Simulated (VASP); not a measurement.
Level of theory: LDA (Ceperley-Alder, Perdew-Zunger), VASP's LDA PAW potentials (set 64) (plane waves; VASP 6.6.1).

The input files of a VASP run:

File KPOINTS:
```
k-points along high-symmetry lines
10
Line-mode
Reciprocal
  0.000000   0.000000   0.000000 ! GAMMA
 -0.346261   0.346261   0.000000 ! C

 -0.653739  -0.346261   0.000000 ! C_2
 -0.500000  -0.500000   0.000000 ! Y_2

 -0.500000  -0.500000   0.000000 ! Y_2
  0.000000   0.000000   0.000000 ! GAMMA

  0.000000   0.000000   0.000000 ! GAMMA
 -0.500000  -0.500000   0.500000 ! M_2

 -0.500000  -0.500000   0.500000 ! M_2
 -0.693593  -0.306407   0.500000 ! D

 -0.306407   0.306407   0.500000 ! D_2
  0.000000   0.000000   0.500000 ! A

  0.000000   0.000000   0.500000 ! A
  0.000000   0.000000   0.000000 ! GAMMA

 -0.500000   0.000000   0.500000 ! L_2
  0.000000   0.000000   0.000000 ! GAMMA

  0.000000   0.000000   0.000000 ! GAMMA
 -0.500000   0.000000   0.000000 ! V_2
```

**POSCAR**
```
C
1
    2.1191175153    -1.2236691757    -0.0038254151
    2.1191175153     1.2236691757    -0.0038254151
   -1.3800455813     0.0000000000     3.3049472699
C
2
Direct
  0.8333998235   0.8333998235   0.0001719610
  0.1666001765   0.1666001765   0.9998280390
```

**INCAR**
```
SYSTEM=C
PREC=Accurate; ENCUT=520; LREAL=F
LASPH=T; ICHARG=11
EDIFF=1E-7; NELM=100; ALGO=Normal
ISMEAR=0; SIGMA=0.05
LWAVE=F; LCHARG=F; LORBIT=11
```

POTCAR, in this order: C (LDA.64 set). Program: vasp_std. Read from the step before: CHGCAR.

Output

**OSZICAR**
```
       N       E                     dE             d eps       ncg     rms          rms(c)
DAV:   1     0.337580356782E+00    0.33758E+00   -0.42490E+03  1480   0.871E+02
DAV:   2    -0.175679317498E+02   -0.17906E+02   -0.16619E+02  2128   0.101E+02
DAV:   3    -0.177595903576E+02   -0.19166E+00   -0.19165E+00  1720   0.128E+01
DAV:   4    -0.177602277479E+02   -0.63739E-03   -0.63739E-03  2384   0.726E-01
DAV:   5    -0.177602282443E+02   -0.49644E-06   -0.49620E-06  1744   0.109E-02
DAV:   6    -0.177602282448E+02   -0.47430E-09   -0.45927E-09  2128   0.359E-04
   1 F= -.17760228E+02 E0= -.17760223E+02  d E =-.988838E-05
```

OUTCAR:
```
 val. band max:        4.7590953876   @ k =  -0.6506  -0.3494   0.5000

 cond. band min:       4.9627959218   @ k =  -0.6506  -0.3494   0.5000



 k-point     1 :       0.0000    0.0000    0.0000
  band No.  band energies     occupation
      1     -14.7948      2.00000
      2      -1.7615      2.00000
      3       1.8541      2.00000
      4       1.8545      2.00000
      5       8.7737      0.00000
      6      13.3040      0.00000
      7      13.3153      0.00000
      8      16.3449      0.00000

 k-point     2 :      -0.0385    0.0385    0.0000
  band No.  band energies     occupation
      1     -14.6880      2.00000
      2      -1.6391      2.00000
      3       1.4468      2.00000
      4       1.6204      2.00000
      5       8.9020      0.00000
      6      13.3833      0.00000
      7      13.7566      0.00000
      8      15.9661      0.00000

 k-point     3 :      -0.0769    0.0769    0.0000
  band No.  band energies     occupation
      1     -14.3681      2.00000
      2      -1.2744      2.00000
      3       0.4129      2.00000
      4       0.9616      2.00000
      5       9.2891      0.00000
      6      13.6329      0.00000
      7      14.7969      0.00000
      8      14.9251      0.00000

 k-point     4 :      -0.1154    0.1154    0.0000
  band No.  band energies     occupation
      1     -13.8375      2.00000
      2      -0.9207      2.00000
      3      -0.6741      2.00000
      4      -0.0142      2.00000
      5       9.9375      0.00000
      6      13.3490      0.00000
      7      14.1757      0.00000
      8      15.8747      0.00000

 k-point     5 :      -0.1539    0.1539    0.0000
  band No.  band energies     occupation
      1     -13.1004      2.00000
      2      -2.3242      2.00000
      3      -1.1753      2.00000
      4       0.1416      2.00000
      5      10.8428      0.00000
      6      11.6484      0.00000
      7      14.8526      0.00000
      8      16.6790      0.00000
...
```

The density is held fixed in this step, so its total energy and stress have no physical meaning.

The structure is graphite with one layer per primitive cell (C2/m), from a computed database; how it stands against other phases isn't given here. Graphite is a semimetal: the gap between the band edges in OUTCAR arises because the k-points sampled along these lines miss the band crossing, and isn't a real band gap. It was relaxed first, which changed the volume by -6 %.
